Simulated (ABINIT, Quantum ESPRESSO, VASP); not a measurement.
# One structure in several programs: Te (P3_121, 3 atoms in the cell)

Self-consistent single point.

```yaml
crystal:
  lattice:
    - [2.25721, -3.90959, 0.00000]
    - [2.25721, 3.90959, 0.00000]
    - [0.00000, 0.00000, 6.00235]
  atoms:
    - { symbol: Te, position: [0.00000, 0.26300, 0.66667] }
    - { symbol: Te, position: [0.73700, 0.73700, 0.00000] }
    - { symbol: Te, position: [0.26300, 0.00000, 0.33333] }
```

Shared settings, as Quantum ESPRESSO writes them: occupations = smearing; smearing = fd; degauss = 0.0036749 Ry; K_POINTS = automatic 4 4 3 0 0 0. Potentials and cutoffs stand in the table.

```tsv
code	model	pressure (GPa)	largest force (eV/Å)	gap on the mesh (eV)	cutoff
VASP	PBE, VASP's PBE PAW potentials (set 64)	0.31	0.103	–	300 eV
Quantum ESPRESSO	PBE, SSSP 1.1.2 efficiency (PBE) pseudopotentials	0.30	0.182	0.894	40 Ry
ABINIT	PBE, PAW (JTH v2.0 PBE PAW)	0.33	0.163	0.897	40 Ry
```

A dash marks a value that a program does not give, or that is left out as unsure.

No gap is tabulated for VASP: it is not read from that output, or partly filled or unconverged empty levels leave it unsure.

Gaps are read on the mesh. Trigonal Te has its band edges near the H point, at the zone boundary along c, which neither mesh here contains. The gaps shown are therefore far above the true PBE gap and serve only to compare the programs.

Spin-orbit coupling is off in all three runs.

The spread over the programs that give each value: pressure within 0.03 GPa; largest force within 0.079 eV/Å; gap on the mesh within 0.003 eV.

On the base mesh (5 5 3 0 0 0) the same programs gave: Quantum ESPRESSO pressure 0.22 GPa, gap on the mesh 1.001 eV; ABINIT pressure 0.26 GPa, gap on the mesh 1.005 eV; VASP pressure 0.23 GPa.

The values differ from the base mesh's, so the mesh still matters here: the table compares the programs at equal settings.

VASP's run is marked for a possible Pulay error in its stress at this cutoff; no cutoff test was made.

The starting cell has typed, rounded lattice constants, without a prior relaxation at this level. Its lattice was rescaled by a random factor within 2.5 % of one.

Left out of this page: unnamed code, GPAW and SIESTA (not drawn, or without a comparable value); CP2K (on another mesh).
